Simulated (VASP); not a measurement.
These are PW91 GGA, VASP's PBE PAW potentials (set 64) (plane waves; VASP 6.6.1) values and carry that method's errors.

The input files of a VASP run:

File KPOINTS:
```
Automatic mesh
0
Gamma
5 5 3
0 0 0
```

### POSCAR
```
Mg3Sb2
1.0
  2.3042909413  -3.9911491496   0.0000000000
  2.3042909413   3.9911491496   0.0000000000
  0.0000000000   0.0000000000   7.2698864310
Mg Sb
3 2
Cart
  0.0000000000   0.0000000000   0.0000000000
  2.3042909413   1.3303857106   4.6075934044
  2.3042909413  -1.3303857106   2.6622930266
  2.3042909413   1.3303857106   1.6520915363
  2.3042909413  -1.3303857106   5.6177948947
```

### INCAR
```
# general
SYSTEM  = Mg3Sb2
PREC    = Accurate
ENCUT   = 520   # plane-wave cut-off (eV)
LREAL   = F   # projection in real space or not
LASPH   = T   # aspherical one-centre terms

# electronic loop
EDIFF   = 1E-6
NELM    = 100   # most electronic steps
ALGO    = Normal
LMAXMIX = 4

# smearing
ISMEAR  = 0   # Gaussian
SIGMA   = 0.05

# functional
GGA     = 91   # PW91

# ions
IBRION  = 2
NSW     = 60   # most ionic steps
ISIF    = 3
EDIFFG  = -0.02

# output
LWAVE   = F
LCHARG  = F
```

POTCAR, in this order: Mg Sb (PBE.64 set). Program: vasp_std.

Problem. Predict the energy per atom (σ→0), volume per atom.

Solution. 
```
Item                           Result
---------------------  --------------
energy per atom (σ→0)  -2938 meV/atom
volume per atom         26.64 Å³/atom
```

### OSZICAR
```
...
DAV:   4    -0.146900936844E+02    0.24952E-06   -0.95157E-08   156   0.231E-03
   4 F= -.14690094E+02 E0= -.14689696E+02  d E =-.300722E-03
       N       E                     dE             d eps       ncg     rms          rms(c)
DAV:   1    -0.146902365415E+02   -0.14261E-03   -0.33430E-03   316   0.386E-01    0.108E-02
DAV:   2    -0.146902448932E+02   -0.83518E-05   -0.17254E-04   328   0.819E-02    0.585E-03
DAV:   3    -0.146902430454E+02    0.18478E-05   -0.69600E-06   344   0.176E-02    0.231E-03
DAV:   4    -0.146902428643E+02    0.18114E-06   -0.99856E-07   196   0.653E-03
   5 F= -.14690243E+02 E0= -.14689845E+02  d E =-.149180E-03
```

The compound is Mg3Sb2 in the a-la2o3 structure. This run relaxes it. Symmetry was kept, so distortions that lower it aren't found. The start is the result of an earlier pass.
